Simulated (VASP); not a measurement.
A convergence study with VASP on Os (hcp): a few settings are varied, all else stays as given below, so the limit is that of these other settings. The cell's lengths are 1 % over those of the tabulated start and one atom is moved, so it is off equilibrium.

```xyz
2
Lattice="1.3786 -2.3879 0.0000 1.3786 2.3879 0.0000 0.0000 0.0000 4.3632" Properties=species:S:1:pos:R:3 pbc="T T T"
Os     1.3786     0.7960     1.0908
Os     1.4392    -0.7960     3.2724
```

Method: PBE GGA, VASP's PBE PAW potentials (set 64) (plane waves; VASP). The last row used: 900 eV cut-off, 13×13×8 Γ-centred mesh, first-order Methfessel-Paxton smearing of 0.10 eV, potentials Os_pv.

Energies of different potentials or hybrids have different zeros.

```json
[
 {"setting": "ENCUT = 300, POTCAR Os", "E (eV/atom)": "-11.2326", "pressure (GPa)": "-4.23", "largest force (eV/Å)": "0.492", "plane waves": "349"},
 {"setting": "ENCUT = 400, POTCAR Os", "E (eV/atom)": "-11.2410", "pressure (GPa)": "-2.52", "largest force (eV/Å)": "0.496", "plane waves": "541"},
 {"setting": "ENCUT = 520, POTCAR Os", "E (eV/atom)": "-11.2419", "pressure (GPa)": "-2.49", "largest force (eV/Å)": "0.496", "plane waves": "796"},
 {"setting": "ENCUT = 700, POTCAR Os", "E (eV/atom)": "-11.2429", "pressure (GPa)": "-2.31", "largest force (eV/Å)": "0.497", "plane waves": "1224"},
 {"setting": "ENCUT = 900, POTCAR Os", "E (eV/atom)": "-11.2424", "pressure (GPa)": "-2.32", "largest force (eV/Å)": "0.497", "plane waves": "1798"},
 {"setting": "ENCUT = 300, POTCAR Os_pv", "E (eV/atom)": "-11.2136", "pressure (GPa)": "-2.01", "largest force (eV/Å)": "0.506", "plane waves": "349"},
 {"setting": "ENCUT = 400, POTCAR Os_pv", "E (eV/atom)": "-11.2225", "pressure (GPa)": "-0.17", "largest force (eV/Å)": "0.511", "plane waves": "541"},
 {"setting": "ENCUT = 520, POTCAR Os_pv", "E (eV/atom)": "-11.2231", "pressure (GPa)": "-0.11", "largest force (eV/Å)": "0.511", "plane waves": "796"},
 {"setting": "ENCUT = 700, POTCAR Os_pv", "E (eV/atom)": "-11.2240", "pressure (GPa)": "0.06", "largest force (eV/Å)": "0.511", "plane waves": "1224"},
 {"setting": "ENCUT = 900, POTCAR Os_pv", "E (eV/atom)": "-11.2241", "pressure (GPa)": "0.06", "largest force (eV/Å)": "0.512", "plane waves": "1798"}
]
```

Left out are rungs that failed or repeat a setting and relaxations that didn't move; long series are thinned to 24 rows.

The compound is Os in the hcp structure. The cell was not relaxed at this level, it is distorted from the ideal structure.
